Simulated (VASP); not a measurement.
These are PBE GGA, VASP's PBE PAW potentials (set 64) (plane waves; VASP 6.6.1) values and carry that method's errors.

A VASP calculation is set up with these files.

**INCAR**
```
! general
SYSTEM   = BaBr2
PREC     = Accurate
ENCUT    = 300   ! plane-wave cut-off (eV)
LREAL    = .FALSE.
LASPH    = .TRUE.   ! aspherical one-centre terms

! electronic loop
EDIFF    = 1E-8
NELM     = 100
ALGO     = Normal
LMAXMIX  = 4   ! l cut-off of mixed one-centre charges

! smearing
ISMEAR   = 0
SIGMA    = 0.136   ! width (eV)

! functional
GGA      = PE   ! PBE

! ions
IBRION   = 8
NSW      = 1   ! most ionic steps
ISIF     = 2

! output
LWAVE    = .FALSE.
LCHARG   = .FALSE.

! other
LEPSILON = .TRUE.
```

**POSCAR**
```
BaBr2
17.9053550
  0.2288808572   0.0000000000   0.0000000000
 -0.1144404007   0.1982166229   0.0000000000
  0.0000000000   0.0000000000   1.0000000000
Ba Br
1 2
Cart
  0.1144405523   0.0660721416   0.5000000000
 -0.0000000958   0.1321444813   0.3909450000
 -0.0000000958   0.1321444813   0.6090550000
```

KPOINTS:
```
kpoints
0
G
7 7 1
0 0 0
```

POTCAR, in this order: Ba_sv Br (PBE.64 set). Program: vasp_std.

Output

**OUTCAR**
```
 ion  position               nearest neighbor table
   1  0.667  0.333  0.500-   2 3.07   3 3.07   2 3.07   3 3.07   2 3.07   3 3.07
   2  0.333  0.667  0.391-   1 3.07   1 3.07   1 3.07
   3  0.333  0.667  0.609-   1 3.07   1 3.07   1 3.07
  LATTYP: Found a hexagonal cell.
 ALAT       =     4.0981930000
 C/A-ratio  =     4.3690853505
 Subroutine PRICEL returns:
 Original cell was already a primitive cell.
 Subroutine GETGRP returns: Found 12 space group operations
The static configuration has the point symmetry D_3h.
The dynamic configuration has the point symmetry D_3h.
 Subroutine INISYM returns: Found 12 space group operations
 Subroutine IBZKPT returns following result:
 Found      8 irreducible k-points:

 Following reciprocal coordinates:
            Coordinates               Weight
  0.000000  0.000000  0.000000      1.000000
  0.142857  0.000000  0.000000      6.000000
  0.285714  0.000000  0.000000      6.000000
  0.428571  0.000000  0.000000      6.000000
  0.142857  0.142857  0.000000      6.000000
  0.285714  0.142857  0.000000     12.000000
  0.428571  0.142857  0.000000      6.000000
  0.285714  0.285714  0.000000      6.000000
 Subroutine IBZKPT_HF returns following result:
   k-points           NKPTS =      8   k-points in BZ     NKDIM =      8   number of bands    NBANDS=     16
   number of dos      NEDOS =    301   number of ions     NIONS =      3
   total plane-waves  NPLWV =  62208
   dimension x,y,z NGX =    24 NGY =   24 NGZ =  108
   dimension x,y,z NGXF=    48 NGYF=   48 NGZF=  216
   ions per type =               1   2
   PREC   = accura    normal or accurate (medium, high low for compatibility)
   ISTART =      0    job   : 0-new  1-cont  2-samecut
   ICHARG =      2    charge: 1-file 2-atom 10-const
   ISPIN  =      1    spin polarized calculation?
   LNONCOLLINEAR =      F non collinear calculations
   LSORBIT =      F    spin-orbit coupling
   INIWAV =      1    electr: 0-lowe 1-rand  2-diag
   ENCUT  =  300.0 eV  22.05 Ry    4.70 a.u.   5.79  5.79 25.29*2*pi/ulx,y,z
   NELM   =    100;   NELMIN=  2; NELMDL= -5     # of ELM steps
   EDIFF  = 0.1E-07   stopping-criterion for ELM
   LREAL  =      F    real-space projection
   NLSPLINE    = F    spline interpolate recip. space projectors
   LMAXMIX     =    4 max onsite mixed and CHGCAR
   VOSKOWN=      0    Vosko Wilk Nusair interpolation
   EDIFFG = 0.1E-06   stopping-criterion for IOM
   NSW    =      1    number of steps for IOM
   NBLOCK =      1;   KBLOCK =      1    inner block; outer block
   IBRION =      8    ionic relax: 0-MD 1-quasi-New 2-CG
   NFREE  =      0    steps in history (QN), initial steepest desc. (CG)
   ISIF   =      2    stress and relaxation
   ISYM   =      2    0-nonsym 1-usesym 2-fastsym
   TEIN   =    0.0    initial temperature
   TEBEG  =    0.0;   TEEND  =   0.0 temperature during run
   SMASS  =  -3.00    Nose mass-parameter (am)
   PSTRESS=    0.0 pullay stress
   NELECT =      24.0000    total number of electrons
   EFERMI =   0.00;   METHOD = LEGACY
   ISMEAR =     0;   SIGMA  =   0.14  broadening in eV -4-tet -1-fermi 0-gaus
   IALGO  =     38    algorithm
   LDIAG  =      T    sub-space diagonalisation (order eigenvalues)
   IMIX   =      4    mixing-type and parameters
     AMIX     =   0.40;   BMIX     =  1.00
     AMIX_MAG =   1.60;   BMIX_MAG =  1.00
     AMIN     =   0.10
   GGA     = PE    functional components
   VOSKOWN =     0    Vosko Wilk Nusair interpolation
   LHFCALC =     F    Hartree Fock is set to
   LHFONE  =     F    Hartree Fock one center treatment
   AEXX    =    0.0000 exact exchange contribution
   IVDW    =     0    specifies the selected vdW correction
   LEPSILON=     T    determine dielectric tensor
   LRPA    =     F    only Hartree local field effects (RPA)
...
```

OSZICAR:
```
...
 Linear response DOF=           4
 Linear response progress:
  Degree of freedom:   1/  4
       N       E                     dE             d eps       ncg     rms          rms(c)
RMM:   1    -0.181702973182E+00   -0.18170E+00    0.20587E-01  1449   0.271E+00
RMM:   2    -0.190054973698E+00   -0.83520E-02   -0.30046E-02  1500   0.598E-01    0.108E-01
RMM:   3    -0.190584908364E+00   -0.52993E-03   -0.10884E-03  1560   0.147E-01    0.664E-02
RMM:   4    -0.190940861552E+00   -0.35595E-03   -0.11568E-04  1572   0.786E-02    0.101E-02
RMM:   5    -0.191037198302E+00   -0.96337E-04    0.56561E-06  1730   0.186E-02    0.409E-03
RMM:   6    -0.191085128255E+00   -0.47930E-04   -0.11484E-05  1689   0.701E-03    0.113E-03
RMM:   7    -0.191090850472E+00   -0.57222E-05   -0.30219E-06  1739   0.215E-03    0.435E-04
RMM:   8    -0.191090330371E+00    0.52010E-06   -0.82558E-07  1646   0.933E-04    0.692E-05
RMM:   9    -0.191090606525E+00   -0.27615E-06   -0.78508E-07  1861   0.296E-04    0.471E-05
RMM:  10    -0.191090873940E+00   -0.26741E-06   -0.10016E-07  1817   0.136E-04    0.597E-06
RMM:  11    -0.191090907764E+00   -0.33824E-07   -0.94975E-08  2014   0.764E-05    0.549E-06
RMM:  12    -0.191090915520E+00   -0.77559E-08   -0.10380E-07  1992   0.622E-05    0.771E-07
RMM:  13    -0.191090919014E+00   -0.34937E-08   -0.10019E-07  1981   0.574E-05    0.327E-07
RMM:  14    -0.191090917432E+00    0.15816E-08   -0.13099E-07  1952   0.561E-05    0.327E-07
RMM:  15    -0.191090917810E+00   -0.37792E-09   -0.91776E-08  1928   0.555E-05    0.263E-07
 Linear response progress:
  Degree of freedom:   2/  4
       N       E                     dE             d eps       ncg     rms          rms(c)
RMM:   1    -0.253744730182E+00   -0.25374E+00    0.28316E-01   476   0.293E+00
RMM:   2    -0.262526277877E+00   -0.87815E-02   -0.35678E-02   455   0.640E-01    0.120E-01
RMM:   3    -0.262660367554E+00   -0.13409E-03   -0.19788E-03   476   0.170E-01    0.741E-02
RMM:   4    -0.262918302926E+00   -0.25794E-03   -0.68016E-04   483   0.903E-02    0.271E-02
RMM:   5    -0.263209151945E+00   -0.29085E-03   -0.25455E-04   518   0.397E-02    0.108E-02
RMM:   6    -0.263357718086E+00   -0.14857E-03   -0.10401E-04   466   0.195E-02    0.356E-03
RMM:   7    -0.263349997871E+00    0.77202E-05    0.18056E-06   499   0.638E-03    0.128E-03
RMM:   8    -0.263350716575E+00   -0.71870E-06   -0.94580E-06   459   0.372E-03    0.619E-04
RMM:   9    -0.263353354565E+00   -0.26380E-05   -0.79135E-06   484   0.202E-03    0.332E-04
RMM:  10    -0.263352231630E+00    0.11229E-05   -0.43969E-06   465   0.189E-03    0.210E-04
RMM:  11    -0.263349651956E+00    0.25797E-05   -0.17145E-06   479   0.153E-03    0.124E-04
RMM:  12    -0.263349993642E+00   -0.34169E-06   -0.28626E-07   503   0.744E-04    0.541E-05
RMM:  13    -0.263350421520E+00   -0.42788E-06    0.50155E-07   486   0.438E-04    0.188E-05
RMM:  14    -0.263350442119E+00   -0.20599E-07    0.15599E-06   498   0.241E-04    0.630E-06
RMM:  15    -0.263350451250E+00   -0.91309E-08   -0.39023E-07   512   0.101E-04    0.564E-06
RMM:  16    -0.263350429415E+00    0.21835E-07   -0.17398E-07   514   0.701E-05    0.176E-06
RMM:  17    -0.263350447357E+00   -0.17942E-07   -0.23310E-07   531   0.589E-05    0.823E-07
RMM:  18    -0.263350436052E+00    0.11305E-07   -0.43974E-07   481   0.545E-05    0.503E-07
RMM:  19    -0.263350433607E+00    0.24451E-08   -0.42106E-07   470   0.537E-05    0.230E-07
RMM:  20    -0.263350439288E+00   -0.56809E-08   -0.51380E-07   448   0.535E-05    0.166E-07
RMM:  21    -0.263350433796E+00    0.54922E-08   -0.50119E-07   430   0.534E-05    0.112E-07
RMM:  22    -0.263350439204E+00   -0.54083E-08   -0.50733E-07   412   0.534E-05    0.694E-08
 Linear response progress:
  Degree of freedom:   3/  4
       N       E                     dE             d eps       ncg     rms          rms(c)
RMM:   1    -0.138182435078E+00   -0.13818E+00    0.54826E-02  1866   0.199E+00
RMM:   2    -0.136678497708E+00    0.15039E-02   -0.43546E-03  1353   0.328E-01    0.584E-02
RMM:   3    -0.137088411335E+00   -0.40991E-03   -0.57919E-04  1657   0.900E-02    0.356E-02
RMM:   4    -0.137592172465E+00   -0.50376E-03   -0.12124E-04  1585   0.570E-02    0.954E-03
RMM:   5    -0.137581830379E+00    0.10342E-04    0.18449E-05  1875   0.173E-02    0.806E-03
RMM:   6    -0.137583096649E+00   -0.12663E-05   -0.33321E-05  1674   0.708E-03    0.150E-03
RMM:   7    -0.137587129992E+00   -0.40333E-05   -0.10815E-05  1812   0.311E-03    0.575E-04
RMM:   8    -0.137591791987E+00   -0.46620E-05   -0.89331E-06  1788   0.126E-03    0.160E-04
RMM:   9    -0.137591439337E+00    0.35265E-06    0.39027E-06  2021   0.476E-04    0.674E-05
RMM:  10    -0.137591644365E+00   -0.20503E-06   -0.25804E-06  1965   0.197E-04    0.478E-05
RMM:  11    -0.137591741715E+00   -0.97350E-07   -0.22366E-07  2121   0.106E-04    0.146E-05
RMM:  12    -0.137591769623E+00   -0.27908E-07   -0.44800E-07  2114   0.774E-05    0.730E-06
RMM:  13    -0.137591775822E+00   -0.61983E-08   -0.31212E-07  2046   0.708E-05    0.139E-06
RMM:  14    -0.137591779346E+00   -0.35242E-08   -0.25693E-07  1959   0.684E-05    0.158E-06
RMM:  15    -0.137591781727E+00   -0.23811E-08    0.78148E-08  1921   0.677E-05    0.317E-07
 Linear response progress:
  Degree of freedom:   4/  4
       N       E                     dE             d eps       ncg     rms          rms(c)
RMM:   1    -0.174524342265E+00   -0.17452E+00    0.54011E-02   551   0.198E+00
RMM:   2    -0.172567455832E+00    0.19569E-02   -0.36963E-03   435   0.332E-01    0.117E-01
RMM:   3    -0.172713654619E+00   -0.14620E-03   -0.37113E-04   497   0.867E-02    0.577E-02
RMM:   4    -0.172852672775E+00   -0.13902E-03   -0.18875E-04   492   0.538E-02    0.153E-02
RMM:   5    -0.172779481964E+00    0.73191E-04   -0.26057E-05   525   0.216E-02    0.874E-03
RMM:   6    -0.172749636508E+00    0.29845E-04   -0.50011E-06   526   0.815E-03    0.305E-03
RMM:   7    -0.172726391825E+00    0.23245E-04   -0.12783E-06   520   0.508E-03    0.131E-03
RMM:   8    -0.172712826158E+00    0.13566E-04   -0.32799E-06   508   0.355E-03    0.583E-04
RMM:   9    -0.172708744725E+00    0.40814E-05   -0.16539E-06   549   0.140E-03    0.233E-04
RMM:  10    -0.172707871021E+00    0.87370E-06   -0.31168E-06   507   0.852E-04    0.193E-04
RMM:  11    -0.172706982653E+00    0.88837E-06    0.16258E-06   521   0.446E-04    0.127E-04
RMM:  12    -0.172706380449E+00    0.60220E-06   -0.15464E-06   505   0.588E-04    0.798E-05
RMM:  13    -0.172706538324E+00   -0.15788E-06    0.12531E-06   533   0.203E-04    0.377E-05
RMM:  14    -0.172706438227E+00    0.10010E-06    0.44840E-07   512   0.293E-04    0.158E-05
RMM:  15    -0.172706445423E+00   -0.71962E-08    0.69003E-07   536   0.948E-05    0.159E-05
RMM:  16    -0.172706429892E+00    0.15531E-07    0.22680E-07   527   0.879E-05    0.429E-06
RMM:  17    -0.172706429004E+00    0.88836E-09    0.32188E-07   540   0.574E-05    0.353E-06
RMM:  18    -0.172706429193E+00   -0.18919E-09    0.22168E-07   544   0.454E-05    0.166E-06
RMM:  19    -0.172706429298E+00   -0.10504E-09    0.17064E-07   524   0.391E-05    0.892E-07
RMM:  20    -0.172706427917E+00    0.13805E-08    0.17192E-07   525   0.361E-05    0.116E-06
RMM:  21    -0.172706427084E+00    0.83377E-09    0.17527E-07   500   0.334E-05    0.223E-07
RMM:  22    -0.172706426680E+00    0.40356E-09    0.13003E-07   520   0.326E-05    0.340E-07
RMM:  23    -0.172706426725E+00   -0.44486E-10    0.14392E-07   488   0.323E-05    0.167E-07
RMM:  24    -0.172706426417E+00    0.30813E-09    0.13834E-07   471   0.322E-05    0.468E-08
 Linear response finished
```

File OUTCAR:
```
------------------------ aborting loop because EDIFF is reached ----------------------------------------

 HEAD OF MICROSCOPIC STATIC DIELECTRIC TENSOR (INDEPENDENT PARTICLE, excluding Hartree and local field effects)
 ------------------------------------------------------
           2.143183     0.000000     0.000000
           0.000000     2.143183    -0.000000
          -0.000000     0.000000     2.197302
 ------------------------------------------------------

 MACROSCOPIC STATIC DIELECTRIC TENSOR (including local field effects in DFT)
 ------------------------------------------------------
           1.983206     0.000000    -0.000000
           0.000000     1.983205     0.000000
          -0.000000    -0.000000     1.394771
 ------------------------------------------------------

 PIEZOELECTRIC TENSOR (including local field effects)  for field in x, y, z        (e  Angst)
          XX          YY          ZZ          XY          YZ          ZX
  --------------------------------------------------------------------------------
  x    -0.00000     0.00000     0.00000    -1.42833     0.00000     0.00000
  y    -1.42833     1.42833    -0.00000     0.00000     0.00000     0.00000
  z     0.00000     0.00000     0.00000     0.00000     0.00000     0.00000

 PIEZOELECTRIC TENSOR (including local field effects)  for field in x, y, z        (C/m^2)
          XX          YY          ZZ          XY          YZ          ZX
  --------------------------------------------------------------------------------
  x    -0.00000     0.00000     0.00000    -0.08787     0.00000     0.00000
  y    -0.08787     0.08787    -0.00000     0.00000     0.00000     0.00000
  z     0.00000     0.00000     0.00000     0.00000     0.00000     0.00000

 BORN EFFECTIVE CHARGES (including local field effects) (in |e|, cummulative output)
 ---------------------------------------------------------------------------------
 ion    1
    1     2.30541     0.00000     0.00000
    2     0.00000     2.30541    -0.00000
    3    -0.00000    -0.00000     0.80854
 ion    2
    1    -1.15271    -0.00000    -0.00000
    2    -0.00000    -1.15271    -0.00000
    3    -0.00000     0.00000    -0.40427
 ion    3
    1    -1.15271    -0.00000     0.00000
    2    -0.00000    -1.15271     0.00000
    3     0.00000    -0.00000    -0.40427

   1 f  =    6.045734 THz    37.986469 2PiTHz  201.663987 cm-1    25.003137 meV
             X         Y         Z           dx          dy          dz
      2.049099  1.183045  8.952678    -0.000000   -0.000000   -0.733117
     -0.000002  2.366094  7.000009     0.000000    0.000000    0.480905
     -0.000002  2.366094 10.905346     0.000000    0.000000    0.480905

   2 f  =    4.369451 THz    27.454071 2PiTHz  145.749200 cm-1    18.070590 meV
             X         Y         Z           dx          dy          dz
      2.049099  1.183045  8.952678    -0.000000   -0.000000    0.000000
     -0.000002  2.366094  7.000009     0.000000    0.000000    0.707107
     -0.000002  2.366094 10.905346     0.000000    0.000000   -0.707107

   3 f  =    4.263948 THz    26.791177 2PiTHz  142.230003 cm-1    17.634265 meV
             X         Y         Z           dx          dy          dz
      2.049099  1.183045  8.952678     0.621374    0.385676   -0.000000
     -0.000002  2.366094  7.000009    -0.409749   -0.254324    0.000000
     -0.000002  2.366094 10.905346    -0.409749   -0.254324   -0.000000

   4 f  =    4.263948 THz    26.791173 2PiTHz  142.229981 cm-1    17.634262 meV
             X         Y         Z           dx          dy          dz
      2.049099  1.183045  8.952678     0.385676   -0.621374   -0.000000
     -0.000002  2.366094  7.000009    -0.254324    0.409749    0.000000
     -0.000002  2.366094 10.905346    -0.254324    0.409749   -0.000000

   5 f  =    2.786140 THz    17.505834 2PiTHz   92.935626 cm-1    11.522544 meV
             X         Y         Z           dx          dy          dz
      2.049099  1.183045  8.952678    -0.000000    0.000000   -0.000000
     -0.000002  2.366094  7.000009     0.600788    0.372899   -0.000000
     -0.000002  2.366094 10.905346    -0.600788   -0.372899   -0.000000

   6 f  =    2.786140 THz    17.505831 2PiTHz   92.935612 cm-1    11.522542 meV
             X         Y         Z           dx          dy          dz
      2.049099  1.183045  8.952678    -0.000000   -0.000000   -0.000000
     -0.000002  2.366094  7.000009     0.372899   -0.600788   -0.000000
     -0.000002  2.366094 10.905346    -0.372899    0.600788   -0.000000

   7 f/i=    0.002242 THz     0.014084 2PiTHz    0.074771 cm-1     0.009270 meV
             X         Y         Z           dx          dy          dz
      2.049099  1.183045  8.952678     0.000000    0.000000    0.680103
     -0.000002  2.366094  7.000009     0.000000    0.000000    0.518392
     -0.000002  2.366094 10.905346     0.000000    0.000000    0.518392

   8 f/i=    0.012734 THz     0.080009 2PiTHz    0.424757 cm-1     0.052663 meV
             X         Y         Z           dx          dy          dz
      2.049099  1.183045  8.952678     0.359649   -0.579484   -0.000000
     -0.000002  2.366094  7.000009     0.272700   -0.439386   -0.000000
     -0.000002  2.366094 10.905346     0.272700   -0.439386   -0.000000

   9 f/i=    0.012734 THz     0.080009 2PiTHz    0.424757 cm-1     0.052663 meV
             X         Y         Z           dx          dy          dz
      2.049099  1.183045  8.952678    -0.579484   -0.359649    0.000000
     -0.000002  2.366094  7.000009    -0.439386   -0.272700    0.000000
     -0.000002  2.366094 10.905346    -0.439386   -0.272700    0.000000

 MACROSCOPIC STATIC DIELECTRIC TENSOR IONIC CONTRIBUTION
 ------------------------------------------------------
           0.673147     0.000000     0.000000
           0.000000     0.673146     0.000000
           0.000000     0.000000     0.041130
 ------------------------------------------------------

 ELASTIC MODULI CONTR FROM IONIC RELAXATION (kBar)
 Direction    XX          YY          ZZ          XY          YZ          ZX
 --------------------------------------------------------------------------------
 XX        -125.6016    -18.8510   -136.8286     -0.0000      0.0000      0.0000
...
```
(Selected blocks of OUTCAR.)

At this cut-off the stress carries a Pulay error, which pulls relaxed volumes low. The cell holds a wide vacuum, so values per volume refer to the whole cell.

The cell is a hypothetical sheet with vacuum, built from a generated structure and not relaxed: forces of 0.65 eV/Å push the Br atoms outwards. The phonon frequencies and the ionic part of the dielectric tensor therefore belong to this fixed geometry, not to the sheet's equilibrium structure.
